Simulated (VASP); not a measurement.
# InPd with and without spin-orbit coupling, part 2 of 4

What does spin-orbit coupling change in InPd, and what does it cost? All runs use LDA. Left out of this account: 1 further run (fields: a reference on another mesh). The start is a computed cell from the Materials Project.

VASP 6.6.1, plane waves and PAW; the level of theory is named at each step.

Still holding for the runs below: This run has no spin polarisation. Its electron count is odd, so without a moment it is a metal by construction.

So far. Step 2 (Band structure (LDA)): There is no gap at this level.

### 3. Band structure (LDA + SOC)

This step: LDA, spin-orbit coupling; plane waves and PAW (In_d, Pd) (VASP 6.6.1).

Levels along the symmetry lines show where the bands peak and cross; KPOINTS_OPT computes them in the converged potential. Spin-orbit coupling needs spinors and the noncollinear program, where each band holds one electron.

INCAR reads:

```
SYSTEM = InPd
PREC = Accurate
ENCUT = 400
EDIFF = 1E-06
NELM = 100
ISMEAR = -1
SIGMA = 0.05
LREAL = .FALSE.
ALGO = Normal
GGA = CA
LNONCOLLINEAR = .TRUE.
MAGMOM = 0 0 0 0 0 0
NBANDS = 34
GGA_COMPAT = .FALSE.
LASPH = .TRUE.
LSORBIT = .TRUE.
LMAXMIX = 4
LORBIT = 11
LWAVE = .FALSE.
LCHARG = .FALSE.
KPAR = 2
```

POSCAR reads:

```
InPd
1.0
    3.2718847800      0.0000000000      0.0000000000
    0.0000000000      3.2718847800      0.0000000000
    0.0000000000      0.0000000000      3.2718847800
In Pd
1 1
Direct
    0.0000000000      0.0000000000      0.0000000000
    0.5000000000      0.5000000000      0.5000000000
```

KPOINTS reads:

```
Automatic mesh
0
Gamma
10 10 10
0 0 0
```

KPOINTS_OPT reads:

```
Line mode
16
Line-mode
Reciprocal
  0.00000000   0.00000000   0.00000000 GAMMA
  0.00000000   0.50000000   0.00000000 X

  0.00000000   0.50000000   0.00000000 X
  0.50000000   0.50000000   0.00000000 M

  0.50000000   0.50000000   0.00000000 M
  0.00000000   0.00000000   0.00000000 GAMMA

  0.00000000   0.00000000   0.00000000 GAMMA
  0.50000000   0.50000000   0.50000000 R

  0.50000000   0.50000000   0.50000000 R
  0.00000000   0.50000000   0.00000000 X

  0.50000000   0.50000000   0.00000000 M
  0.50000000   0.50000000   0.50000000 R
```

PAW data sets: In_d and Pd (LDA family, release 64).

Launch:

```sh
$ mpirun -np 2 vasp_ncl
```

What it wrote:

```text
[... set-up lines as in an earlier step ...]
 entering main loop
       N       E                     dE             d eps       ncg     rms          rms(c)
DAV:   1     0.197971628097E+03    0.19797E+03   -0.89668E+03  3938   0.156E+03
DAV:   2     0.840092337336E+01   -0.18957E+03   -0.17733E+03  3888   0.397E+02
DAV:   3    -0.104288522855E+02   -0.18830E+02   -0.18185E+02  4204   0.137E+02
DAV:   4    -0.110526753507E+02   -0.62382E+00   -0.62201E+00  4728   0.243E+01
DAV:   5    -0.110907860387E+02   -0.38111E-01   -0.38106E-01  5722   0.539E+00    0.686E+00
DAV:   6    -0.108895569539E+02    0.20123E+00   -0.39049E-01  4720   0.934E+00    0.321E+00
DAV:   7    -0.108489788383E+02    0.40578E-01   -0.54229E-02  5272   0.473E+00    0.161E+00
DAV:   8    -0.108388227121E+02    0.10156E-01   -0.19694E-02  4790   0.142E+00    0.454E-01
DAV:   9    -0.108377919148E+02    0.10308E-02   -0.14775E-03  4988   0.664E-01    0.222E-01
DAV:  10    -0.108377014608E+02    0.90454E-04   -0.11099E-04  4860   0.151E-01    0.716E-02
DAV:  11    -0.108376911155E+02    0.10345E-04   -0.10870E-05  5550   0.616E-02    0.305E-02
DAV:  12    -0.108376905375E+02    0.57799E-06   -0.11126E-06  3342   0.144E-02
   1 F= -.10837691E+02 E0= -.10834075E+02  d E =-.723012E-02  mag=    -0.0000    -0.0000    -0.0000
 Start KPOINTS_OPT (optional k-point list driver)
k-point batch [1-56\96]
       N       E                     dE             ncg
DAV:   1     0.143863803377E+05   -0.68139E+04     3880
DAV:   2     0.349140270461E+04   -0.10895E+05     3978
DAV:   3     0.241451891286E+04   -0.10769E+04     4180
DAV:   4     0.237807956576E+04   -0.36439E+02     4736
DAV:   5     0.237593435692E+04   -0.21452E+01     5644
DAV:   6     0.237590891341E+04   -0.25444E-01     4636
DAV:   7     0.237590789985E+04   -0.10136E-02     5712
DAV:   8     0.237590788627E+04   -0.13578E-04     4536
DAV:   9     0.237590788585E+04   -0.42214E-06     2844
k-point batch [57-96\96]
       N       E                     dE             ncg
DAV:   1     0.121231669701E+05   -0.22542E+05     2782
DAV:   2     0.471138460600E+04   -0.74118E+04     2798
DAV:   3     0.396308294661E+04   -0.74830E+03     2914
DAV:   4     0.393435142571E+04   -0.28732E+02     3414
DAV:   5     0.393270668782E+04   -0.16447E+01     4050
DAV:   6     0.393269181571E+04   -0.14872E-01     3374
DAV:   7     0.393269119012E+04   -0.62560E-03     4128
DAV:   8     0.393269118193E+04   -0.81815E-05     3340
DAV:   9     0.393269118168E+04   -0.25280E-06     2058
```

It took 50 s on 2 MPI ranks of Intel Xeon 6975P-C (Granite Rapids), shared host; peak memory 0.5 GiB.

From OUTCAR (step 3):

```text
The static configuration has the point symmetry O_h .

 Found     56 irreducible k-points:

   k-points           NKPTS =     56   k-points in BZ     NKDIM =     56   number of bands    NBANDS=     34

   NELECT =      23.0000    total number of electrons

 E-fermi :  10.3162

 k-point     1 :       0.0000    0.0000    0.0000
  band No.  band energies     occupation
    ...
     18       7.8648      1.00000
     19       7.8648      1.00000
     20       7.8648      1.00000
     21       8.1441      1.00000
     22       8.1441      1.00000
     23      13.8643      0.00000
     24      13.8643      0.00000
     25      14.6116      0.00000
     26      14.6116      0.00000
     27      14.6116      0.00000
    ...

 k-point     2 :       0.1000    0.0000    0.0000
  band No.  band energies     occupation
    ...
     18       7.7445      1.00000
     19       7.8123      1.00000
     20       7.8123      1.00000
     21       8.0706      1.00000
     22       8.0706      1.00000
     23      13.2490      0.00000
     24      13.2490      0.00000
     25      14.5027      0.00000
     26      14.5027      0.00000
     27      14.9301      0.00000
    ...

  Total       -1.4397993     -1.4397993     -1.4397993     -0.0000000      0.0000000     -0.0000000
  in kB      -65.8595182    -65.8595182    -65.8595182     -0.0000000      0.0000000     -0.0000000
  external PRESSURE =     -65.8595182 kB  Pullay stress =       0.0000000 kB

 POSITION                                       TOTAL-FORCE (eV/Angst)
 -----------------------------------------------------------------------------------
      0.00000      0.00000      0.00000         0.000000      0.000000      0.000000
      1.63594      1.63594      1.63594         0.000000      0.000000      0.000000
 -----------------------------------------------------------------------------------
    total drift:                                0.000000     -0.000000     -0.000000

  FREE ENERGIE OF THE ION-ELECTRON SYSTEM (eV)
  ---------------------------------------------------
  free  energy   TOTEN  =       -10.8376905375 eV

  energy  without entropy=      -10.8304604184  energy(sigma->0) =      -10.83407548

 Spin-Orbit-Coupling matrix elements
 Ion:    1  E_soc:     -0.0743793
 Ion:    2  E_soc:     -0.0642482

 total charge
# of ion       s       p       d       tot
------------------------------------------
    1        0.830   0.743   9.897  11.470
    2        0.427   0.417   8.640   9.483
--------------------------------------------------
tot          1.256   1.160  18.537  20.953

 magnetization (x)
# of ion       s       p       d       tot
------------------------------------------
    1       -0.000   0.000   0.000   0.000
    2       -0.000  -0.000  -0.000  -0.000
--------------------------------------------------
tot         -0.000   0.000  -0.000  -0.000

 magnetization (y)
# of ion       s       p       d       tot
------------------------------------------
    1       -0.000   0.000  -0.000  -0.000
    2        0.000  -0.000   0.000   0.000
--------------------------------------------------
tot         -0.000   0.000   0.000  -0.000

 magnetization (z)
# of ion       s       p       d       tot
------------------------------------------
    1       -0.000   0.000  -0.000  -0.000
    2        0.000   0.000  -0.000   0.000
--------------------------------------------------
tot         -0.000   0.000  -0.000  -0.000

[... 7 parts as in an earlier step ...]

[... 5 further parts left out ...]
```

At this level the cell is under a tension of 6.6 GPa, so at these settings it is away from equilibrium.

Numbers from this step:

| Property | Result |
| --- | --- |
| bands | 34 |
| free energy (TOTEN) | -10.84 eV |
| energy at zero smearing | -10.83 eV |
| Fermi energy | 10.32 eV |
| pressure | -6.586 GPa |

On-site spin-orbit energy by atom:

| atom | on-site spin-orbit energy (eV) |
| --- | --- |
| In1 | -0.0744 |
| Pd2 | -0.0642 |

Electronic bands along the path, in eV, zero at the Fermi level; # counts the bands kept:

| point | #7 | #8 | #11 | #12 | #13 | #14 | #15 | #16 |
| --- | --- | --- | --- | --- | --- | --- | --- | --- |
| Γ | -2.45 | -2.45 | -2.17 | -2.17 | 3.55 | 3.55 | 4.30 | 4.30 |
| 0.47 of the way | -2.97 | -2.97 | -2.36 | -2.36 | 0.60 | 0.60 | 5.38 | 5.38 |
| X | -3.50 | -3.50 | -2.42 | -2.42 | -1.20 | -1.20 | 9.05 | 9.05 |
| 0.53 of the way | -3.12 | -3.12 | -2.58 | -2.58 | -1.23 | -1.23 | 3.78 | 3.78 |
| M | -2.72 | -2.72 | -2.38 | -2.38 | -1.78 | -1.78 | 1.33 | 1.33 |
| 0.53 of the way | -3.30 | -3.30 | -2.53 | -2.53 | 1.30 | 1.30 | 2.14 | 2.14 |
| Γ | -2.45 | -2.45 | -2.17 | -2.17 | 3.55 | 3.55 | 4.30 | 4.30 |
| 0.47 of the way | -3.26 | -3.26 | -2.85 | -2.85 | 2.50 | 2.50 | 2.68 | 2.68 |
| R | -1.75 | -1.75 | -0.32 | -0.32 | 3.47 | 3.47 | 3.84 | 3.84 |
| 0.47 of the way | -2.96 | -2.96 | -1.16 | -1.16 | -0.70 | -0.70 | 3.26 | 3.26 |
| X | -3.50 | -3.50 | -2.42 | -2.42 | -1.20 | -1.20 | 9.05 | 9.05 |
| jump to M | -2.72 | -2.72 | -2.38 | -2.38 | -1.78 | -1.78 | 1.33 | 1.33 |
| 0.53 of the way | -2.67 | -2.67 | 0.43 | 0.43 | 0.45 | 0.45 | 0.69 | 0.69 |
| R | -1.75 | -1.75 | -0.32 | -0.32 | 3.47 | 3.47 | 3.84 | 3.84 |

Of the projections kept (In, Pd), the largest for each band there; the rest of the weight can lie on other orbitals:

| point | #7 | #8 | #11 | #12 | #13 | #14 | #15 | #16 |
| --- | --- | --- | --- | --- | --- | --- | --- | --- |
| Γ | Pd 0.99 | Pd 0.99 | Pd 0.99 | Pd 0.99 | In 0.63 | In 0.63 | In 0.63 | In 0.63 |
| X | Pd 0.95 | Pd 0.95 | Pd 1.00 | Pd 1.00 | Pd 0.95 | Pd 0.95 | In 0.71 | In 0.71 |
| M | Pd 0.97 | Pd 0.97 | In 0.57 | In 0.57 | Pd 1.00 | Pd 1.00 | Pd 0.60 | Pd 0.60 |
| Γ | Pd 0.99 | Pd 0.99 | Pd 0.99 | Pd 0.99 | In 0.63 | In 0.63 | In 0.63 | In 0.63 |
| R | Pd 1.00 | Pd 1.00 | In 1.00 | In 1.00 | Pd 0.74 | Pd 0.74 | Pd 0.73 | Pd 0.73 |
| X | Pd 0.95 | Pd 0.95 | Pd 1.00 | Pd 1.00 | Pd 0.95 | Pd 0.95 | In 0.71 | In 0.71 |

There is no gap at this level. Without the coupling there was no gap either. The run took 3.3 times the core time, with 34 spinor bands against 23.

### 4. Total and projected DOS (LDA)

This step: LDA; plane waves and PAW (In_d, Pd) (VASP 6.6.1).

Here the states are counted by energy and projected on the atoms.

INCAR reads:

```
SYSTEM = InPd
PREC = Accurate
ENCUT = 400
EDIFF = 1E-06
NELM = 100
ISMEAR = -5
SIGMA = 0.05
LREAL = .FALSE.
ALGO = Normal
GGA = CA
NBANDS = 23
LASPH = .TRUE.
LORBIT = 11
LWAVE = .FALSE.
LCHARG = .FALSE.
KPAR = 2
NEDOS = 2001
```

POSCAR is that of step 3.

KPOINTS is that of step 3.

Launch:

```sh
$ mpirun -np 2 vasp_std
```

What it wrote:

```text
[... set-up lines as in an earlier step ...]
 entering main loop
       N       E                     dE             d eps       ncg     rms          rms(c)
DAV:   1     0.151955761298E+03    0.15196E+03   -0.88814E+03  2747   0.110E+03
DAV:   2    -0.172644769245E+01   -0.15368E+03   -0.14505E+03  2765   0.288E+02
DAV:   3    -0.108056345297E+02   -0.90792E+01   -0.90228E+01  3073   0.692E+01
DAV:   4    -0.110095098174E+02   -0.20388E+00   -0.20381E+00  3217   0.956E+00
DAV:   5    -0.110197320685E+02   -0.10222E-01   -0.10222E-01  3776   0.207E+00    0.672E+00
DAV:   6    -0.108190441109E+02    0.20069E+00   -0.36230E-01  3235   0.684E+00    0.312E+00
DAV:   7    -0.107777498012E+02    0.41294E-01   -0.46313E-02  3612   0.348E+00    0.151E+00
DAV:   8    -0.107675722883E+02    0.10178E-01   -0.21347E-02  3288   0.102E+00    0.404E-01
DAV:   9    -0.107664897756E+02    0.10825E-02   -0.15072E-03  3674   0.525E-01    0.939E-02
DAV:  10    -0.107664345673E+02    0.55208E-04   -0.26544E-05  3910   0.518E-02    0.397E-02
DAV:  11    -0.107664377890E+02   -0.32217E-05   -0.36000E-06  3294   0.131E-02    0.113E-02
DAV:  12    -0.107664381615E+02   -0.37249E-06   -0.13050E-07  1862   0.281E-03
   1 F= -.10766438E+02 E0= -.10766438E+02  d E =0.000000E+00
 -----------------------------------------------------------------------------
|                                                                             |
|           W    W    AA    RRRRR   N    N  II  N    N   GGGG   !!!           |
|           W    W   A  A   R    R  NN   N  II  NN   N  G    G  !!!           |
|           W    W  A    A  R    R  N N  N  II  N N  N  G       !!!           |
|           W WW W  AAAAAA  RRRRR   N  N N  II  N  N N  G  GGG   !            |
|           WW  WW  A    A  R   R   N   NN  II  N   NN  G    G                |
|           W    W  A    A  R    R  N    N  II  N    N   GGGG   !!!           |
|                                                                             |
|     Tetrahedron method does not include variations of the Fermi             |
|     occupations, so forces and stress will be inaccurate. We suggest        |
|     using a different smearing scheme ISMEAR = 1 or 2 for metals in         |
|     relaxations.                                                            |
|                                                                             |
 -----------------------------------------------------------------------------
```

Elapsed: 9.4 s, on 2 MPI ranks; peak memory 0.27 GiB.

OUTCAR, selected parts (step 4):

```text
The static configuration has the point symmetry O_h .

 Found     56 irreducible k-points:

   NELECT =      23.0000    total number of electrons

 E-fermi :  10.2493

 k-point     1 :       0.0000    0.0000    0.0000
  band No.  band energies     occupation
    ...
      7       6.4183      2.00000
      8       6.4183      2.00000
      9       7.9546      2.00000
     10       7.9546      2.00000
     11       7.9546      2.00000
     12      14.3664      0.00000
     13      14.3664      0.00000
     14      14.3664      0.00000
     15      19.4918      0.00000
     16      20.9304      0.00000
    ...

 k-point     2 :       0.1000    0.0000    0.0000
  band No.  band energies     occupation
    ...
      7       6.4192      2.00000
      8       6.4439      2.00000
      9       7.8347      2.00000
     10       7.8347      2.00000
     11       7.9470      2.00000
     12      13.3263      0.00000
     13      14.6848      0.00000
     14      14.6848      0.00000
     15      19.9163      0.00000
     16      20.8713      0.00000
    ...

  Total       -1.4526220     -1.4526220     -1.4526220     -0.0000000     -0.0000000      0.0000000
  in kB      -66.4460519    -66.4460519    -66.4460519     -0.0000000     -0.0000000      0.0000000
  external PRESSURE =     -66.4460519 kB  Pullay stress =       0.0000000 kB

  FREE ENERGIE OF THE ION-ELECTRON SYSTEM (eV)
  ---------------------------------------------------
  free  energy   TOTEN  =       -10.7664381615 eV

  energy  without entropy=      -10.7664381615  energy(sigma->0) =      -10.76643816

 total charge
# of ion       s       p       d       tot
------------------------------------------
    1        0.827   0.743   9.898  11.467
    2        0.423   0.418   8.645   9.486
--------------------------------------------------
tot          1.250   1.161  18.542  20.953

[... 9 parts as in an earlier step ...]

[... 5 further parts left out ...]
```

With tetrahedra the forces and stress of a metal are not exact derivatives of the energy.

This step gave:

```yaml
bands: 23
free_energy_toten: -10.77 eV
fermi_energy: 10.25 eV
pressure: -6.645 GPa
dos_at_the_fermi_level: 0.8421 states/eV/cell
```

The density of states has structure finer than the step of the table below, so its rows give means over 1 eV, whole bins alone (the curve runs from -12.0 to 7.95 eV). Peaks (eV: height): total -3.8: 5.51, -3.1: 6.80, -2.9: 5.33, -2.5: 7.27; Pd d -3.8: 4.43, -3.1: 5.70, -2.9: 4.61, -2.5: 6.53; In p -4.3: 0.357, -3.7: 0.215, -3.1: 0.238, 6.1: 0.269; Pd p -3.6: 0.0937, -3.1: 0.109, -2.5: 0.0823, 3.9: 0.162; In s -6.6: 0.396, 0.0: 0.156, 1.7: 0.191.

States under -12.0 eV and over 8.0 eV are left out. Table of density of states by energy, zero at the Fermi level; means over each step; values in states/eV/cell:

| energy (eV) | total | Pd d | In p | Pd p | In s | Pd s |
| --- | --- | --- | --- | --- | --- | --- |
| -11 | 0 | 0 | 0 | 0 | 0 | 0 |
| -10 | 0.0548 | 4.7e-5 | 6.8e-4 | 7.8e-4 | 0.0220 | 0.0120 |
| -9 | 0.217 | 0.00224 | 0.00652 | 0.00782 | 0.0845 | 0.0410 |
| -8 | 0.351 | 0.0152 | 0.0158 | 0.0210 | 0.133 | 0.0485 |
| -7 | 0.709 | 0.100 | 0.0270 | 0.0523 | 0.275 | 0.0421 |
| -6 | 0.641 | 0.226 | 0.0326 | 0.0237 | 0.193 | 0.0136 |
| -5 | 0.591 | 0.267 | 0.0881 | 0.0172 | 0.0199 | 0.0538 |
| -4 | 3.03 | 2.10 | 0.250 | 0.0708 | 0.0190 | 0.0751 |
| -3 | 4.23 | 3.60 | 0.133 | 0.0661 | 0.00958 | 0.0233 |
| -2 | 1.84 | 1.55 | 0.0468 | 0.0515 | 0.0129 | 0.0175 |
| -1 | 0.901 | 0.538 | 0.0895 | 0.0587 | 0.0276 | 0.0535 |
| 0 | 0.761 | 0.320 | 0.101 | 0.0690 | 0.0719 | 0.0468 |
| 1 | 0.473 | 0.139 | 0.0795 | 0.0532 | 0.0531 | 0.0337 |
| 2 | 0.773 | 0.198 | 0.112 | 0.0710 | 0.158 | 0.0526 |
| 3 | 0.770 | 0.144 | 0.121 | 0.0730 | 0.115 | 0.107 |
| 4 | 0.851 | 0.126 | 0.169 | 0.121 | 0.0622 | 0.0984 |
| 5 | 0.876 | 0.137 | 0.226 | 0.109 | 0.0385 | 0.0800 |
| 6 | 0.894 | 0.123 | 0.240 | 0.105 | 0.0272 | 0.0881 |
| 7 | 0.836 | 0.101 | 0.218 | 0.112 | 0.0191 | 0.0701 |

Of the states within 0.3 eV of the Fermi level, the largest shares in the PAW spheres are Pd d 41 %, In p 13 % and In s 12 %. The rest lies in smaller channels or between the spheres.

[end of part 2 of 4]

[Lines on the potential files, build, host, timing and source positions are cut from VASP's logs without a mark.]

[Logs are printed without paths, hosts, clocks, repeated set-up lines and the standing remarks that a program may print on its own settings, such as how far it seeks lower states.]

[Hosts, paths, dates, database ids (printed as entryN), source tags and the programs' standing remarks are cut or masked in the printed files.]

[A measured line is paired with the nearest computed mode of its activity, which favours agreement.]

[In band tables of VASP the shares of atoms and orbitals are scaled to a sum of 1 inside the atoms' spheres.]
